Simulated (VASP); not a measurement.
# Y3Co (Fm-3m) in VASP: single point with r2SCAN

Aim: the single point of Y3Co with r2SCAN.

All numbers are computed with VASP 6.6.1; they aren't measurements. Logs are shortened: lines on timing, memory, paths and dates and some standing lists are left out, and cuts for length are marked.

## (1) The cell of the first run

It takes space group Fm-3m (No. 225, cubic). The conventional cell has a = 7.370 Å, b = 7.370 Å, c = 7.370 Å, α = 90.00°, β = 90.00°, γ = 90.00°. Y (site symmetry -43m) has 10 Y at 3.19 to 3.68 Å and 4 Co at 3.19 Å within 4.2 Å. Y (site symmetry m-3m) has 8 Y at 3.19 Å and 6 Co at 3.68 Å within 4.2 Å. Within 4.2 Å of Co (site symmetry m-3m) lie 14 Y at 3.19 to 3.68 Å.

## (2) Single point, r2SCAN

POSCAR

```
Y3Co
1.0
    0.0000000000      3.6848847360      3.6848847360
    3.6848847360      0.0000000000      3.6848847360
    3.6848847360      3.6848847360      0.0000000000
Y Co
3 1
Direct
    0.2500000000      0.2500000000      0.2500000000
    0.7500000000      0.7500000000      0.7500000000
    0.5000000000      0.5000000000      0.5000000000
    0.0000000000      0.0000000000      0.0000000000
```

INCAR.step1

```
SYSTEM = Y3Co
ALGO = Normal
EDIFF = 1E-4
ENCUT = 520
GGA = PE
ISMEAR = 0
LASPH = .True.
LCHARG = .False.
LREAL = .False.
LWAVE = .True.
NBANDS = 29
NELM = 100
PREC = Accurate
SIGMA = 0.1
```

INCAR.step2

```
SYSTEM = Y3Co
ALGO = Normal
EDIFF = 1E-7
ENCUT = 520
ISIF = 2
ISMEAR = 0
ISTART = 1
LASPH = .True.
LCHARG = .False.
LMIXTAU = .True.
LREAL = .False.
LWAVE = .False.
METAGGA = R2SCAN
NBANDS = 29
NELM = 100
PREC = Accurate
SIGMA = 0.1
```

KPOINTS

```
k-points
0
Gamma
  10 10 10
  0 0 0
```

Potentials or basis: VASP PAW PBE potentials, release 64 (Y_sv, Co).

Launch:

```console
$ cat potpaw_PBE.64/Y_sv/POTCAR potpaw_PBE.64/Co/POTCAR > POTCAR
$ cp INCAR.step1 INCAR
$ mpirun -np 1 vasp_std > vasp.out
$ cp INCAR.step2 INCAR
$ mpirun -np 1 vasp_std > vasp.out
```

OUTCAR:

```text
SYSTEM = Y3Co
   EDIFF = 1E-7
   ENCUT = 520
   ISIF = 2
   ISMEAR = 0
   ISTART = 1
   LASPH = .True.
   LREAL = .False.
   METAGGA = R2SCAN
   NELM = 100
   PREC = Accurate

 ion  position               nearest neighbor table
   1  0.250  0.250  0.250-   4 3.19   4 3.19   4 3.19   3 3.19   4 3.19   3 3.19   3 3.19   3 3.19
                             2 3.68   2 3.68   2 3.68   2 3.68   2 3.68   2 3.68
   2  0.750  0.750  0.750-   3 3.19   3 3.19   3 3.19   3 3.19   4 3.19   4 3.19   4 3.19   4 3.19
                             1 3.68   1 3.68   1 3.68   1 3.68   1 3.68   1 3.68
   3  0.500  0.500  0.500-   1 3.19   1 3.19   1 3.19   1 3.19   2 3.19   2 3.19   2 3.19   2 3.19
                             4 3.68   4 3.68   4 3.68   4 3.68   4 3.68   4 3.68
   4  0.000  0.000  0.000-   2 3.19   2 3.19   2 3.19   1 3.19   2 3.19   1 3.19   1 3.19   1 3.19
                             3 3.68   3 3.68   3 3.68   3 3.68   3 3.68   3 3.68

  LATTYP: Found a face centered cubic cell.
 ALAT       =     7.3697694720

  Lattice vectors:

 A1 = (   0.0000000000,   3.6848847360,   3.6848847360)
 A2 = (   3.6848847360,   0.0000000000,   3.6848847360)
 A3 = (   3.6848847360,   3.6848847360,   0.0000000000)

Analysis of symmetry for initial positions (statically):
=====================================================================
 Subroutine PRICEL returns:
 Original cell was already a primitive cell.

 Routine SETGRP: Setting up the symmetry group for a
 face centered cubic supercell.

 Subroutine GETGRP returns: Found 48 space group operations
 (whereof 48 operations were pure point group operations)
 out of a pool of 48 trial point group operations.

The static configuration has the point symmetry O_h .

Analysis of symmetry for dynamics (positions and initial velocities):
=====================================================================
 Subroutine PRICEL returns:
 Original cell was already a primitive cell.

 Routine SETGRP: Setting up the symmetry group for a
 face centered cubic supercell.

 Subroutine GETGRP returns: Found 48 space group operations
 (whereof 48 operations were pure point group operations)
 out of a pool of 48 trial point group operations.

The dynamic configuration has the point symmetry O_h .

 Subroutine INISYM returns: Found 48 space group operations
 (whereof 48 operations are pure point group operations),
 and found     1 'primitive' translations

----------------------------------------------------------------------------------------

                                     Primitive cell

[... 91 lines left out ...]
   LASPH  =      T    aspherical Exc in radial PAW
   ENCUT  =  520.0 eV  38.22 Ry    6.18 a.u.   9.69  9.69  9.69*2*pi/ulx,y,z
   NELM   =    100;   NELMIN=  2; NELMDL=  0     # of ELM steps
   EDIFF  = 0.1E-06   stopping-criterion for ELM
   LREAL  =      F    real-space projection
   EDIFFG = 0.1E-05   stopping-criterion for IOM
   NSW    =      0    number of steps for IOM
   IBRION =     -1    ionic relax: 0-MD 1-quasi-New 2-CG
   NFREE  =      0    steps in history (QN), initial steepest desc. (CG)
   ISIF   =      2    stress and relaxation
   ISYM   =      2    0-nonsym 1-usesym 2-fastsym
   POTIM  = 0.5000    time-step for ionic-motion
   TEBEG  =    0.0;   TEEND  =   0.0 temperature during run
   PSTRESS=    0.0 pullay stress
   NELECT =      42.0000    total number of electrons
   NUPDOWN=      -1.0000    fix difference up-down
   EMIN   =  10.00;   EMAX   =-10.00  energy-range for DOS
   EFERMI =   0.00;   METHOD = LEGACY
   ISMEAR =     0;   SIGMA  =   0.10  broadening in eV -4-tet -1-fermi 0-gaus
   EFERMI_NEDOS =   21; number of points for ismear=-14 and -15
   IALGO  =     38    algorithm
   IMIX   =      4    mixing-type and parameters
     AMIX     =   0.40;   BMIX     =  1.00
     AMIX_MAG =   1.60;   BMIX_MAG =  1.00
  volume/ion in A,a.u.               =      25.02       168.83
  Fermi-wavevector in a.u.,A,eV,Ry     =   1.225718  2.316272 20.441195  1.502385
  Thomas-Fermi vector in A             =   2.360746
   LORBIT       =      0    0 simple, 1 ext, 2 COOP (PROOUT), +10 PAW based schemes
   METAGGA = R2SCAN    functional components
   LHFCALC =     F    Hartree Fock is set to
   AEXX    =    0.0000 exact exchange contribution
   IVDW    =     0    specifies the selected vdW correction
   LEPSILON=     F    determine dielectric tensor
   LRPA    =     F    only Hartree local field effects (RPA)
 non-spin polarized calculation
 Gauss-broadening in eV      SIGMA  =   0.10
  energy-cutoff  :      520.00
  volume of cell :      100.07
 maximum number of plane-waves:      2733
   NGX = 19   NGY = 19   NGZ = 19

 number of electron      41.9999994 magnetization

 Free energy of the ion-electron system (eV)
  ---------------------------------------------------
  ext. energy  EPLUGINS =         0.00000000
  ---------------------------------------------------
  free energy    TOTEN  =       -72.35973909 eV

  energy without entropy =      -72.33458581  energy(sigma->0) =      -72.34716245

 E-fermi :   4.2902     XC(G=0): -10.9853

 val. band max:        4.2845356188   @ k =  -0.4000   0.2000   0.1000
 cond. band min:       4.2907967003   @ k =   0.4000   0.4000   0.0000
 fundamental gap:      0.0062610815
 Fermi energy:         4.2902183380

 k-point     1 :       0.0000    0.0000    0.0000
  band No.  band energies     occupation
      1     -40.2805      2.00000
      2     -39.8208      2.00000
      3     -39.8064      2.00000
      4     -19.7962      2.00000
      5     -19.7962      2.00000
      6     -19.7962      2.00000
[... 757 lines left out ...]
     28       6.8269      0.00000
     29       7.2599      0.00000

 [... further k-points ...]
[... 5 lines left out ...]
  --------------------------------------------------------------------------------------
  -------------------------------------------------------------------------------------
  Total       -0.8149913     -0.8149913     -0.8149913     -0.0000000     -0.0000000      0.0000000
  in kB      -13.0485367    -13.0485367    -13.0485367     -0.0000000     -0.0000000      0.0000000
  external PRESSURE =     -13.0485367 kB  Pullay stress =       0.0000000 kB

 VOLUME and BASIS-vectors are now :
 -----------------------------------------------------------------------------
  energy-cutoff  :      520.00
  volume of cell :      100.07
      direct lattice vectors                 reciprocal lattice vectors
     0.000000000  3.684884736  3.684884736    -0.135689455  0.135689455  0.135689455
     3.684884736  0.000000000  3.684884736     0.135689455 -0.135689455  0.135689455
     3.684884736  3.684884736  0.000000000     0.135689455  0.135689455 -0.135689455

 POSITION                                       TOTAL-FORCE (eV/Angst)
 -----------------------------------------------------------------------------------
      1.84244      1.84244      1.84244         0.000000      0.000000      0.000000
      5.52733      5.52733      5.52733        -0.000000     -0.000000     -0.000000
      3.68488      3.68488      3.68488        -0.000000      0.000000     -0.000000
      0.00000      0.00000      0.00000        -0.000000      0.000000     -0.000000
 -----------------------------------------------------------------------------------
    total drift:                               -0.000000      0.000000      0.000000

  FREE ENERGIE OF THE ION-ELECTRON SYSTEM (eV)
  ---------------------------------------------------
  free  energy   TOTEN  =       -72.3597390899 eV

  energy  without entropy=      -72.3345858135  energy(sigma->0) =      -72.34716245
```

OSZICAR.step1:

```text
N       E                     dE             d eps       ncg     rms          rms(c)
DAV:   1     0.288188595774E+03    0.28819E+03   -0.19834E+04  2734   0.144E+03
DAV:   2     0.871544005898E+00   -0.28732E+03   -0.28001E+03  2796   0.375E+02
DAV:   3    -0.253204687725E+02   -0.26192E+02   -0.25098E+02  4972   0.835E+01
DAV:   4    -0.271930146617E+02   -0.18725E+01   -0.18513E+01  3883   0.189E+01
[... 13 lines left out ...]
DAV:  18    -0.250390434747E+02    0.14885E-01   -0.50814E-03  3538   0.461E-01    0.242E+00
DAV:  19    -0.250161323876E+02    0.22911E-01   -0.34624E-02  3993   0.113E+00    0.116E+00
DAV:  20    -0.250123853603E+02    0.37470E-02   -0.10702E-02  4230   0.528E-01    0.460E-01
DAV:  21    -0.250130065745E+02   -0.62121E-03   -0.14550E-03  3447   0.224E-01    0.572E-01
DAV:  22    -0.250130641551E+02   -0.57581E-04   -0.67380E-05  1618   0.476E-02
   1 F= -.25013064E+02 E0= -.24995463E+02  d E =-.352032E-01
```

Wall time 27 min (1 thread of Oxide Virtual Turin-like, shared host); peak memory 0.32 GiB.

What came out:

* Free energy: -72.3597 eV
* Pressure: -1.3 GPa
* Band gap on the k mesh: zero (band 21 reaches 4.64 eV, above the bottom of band 22 at 4.28 eV)

Caveat: the PAW data sets were made with another functional, which shifts forces and pressure a little. Spin polarisation is off, so any magnetic state and its effect on volume and gap are missing.
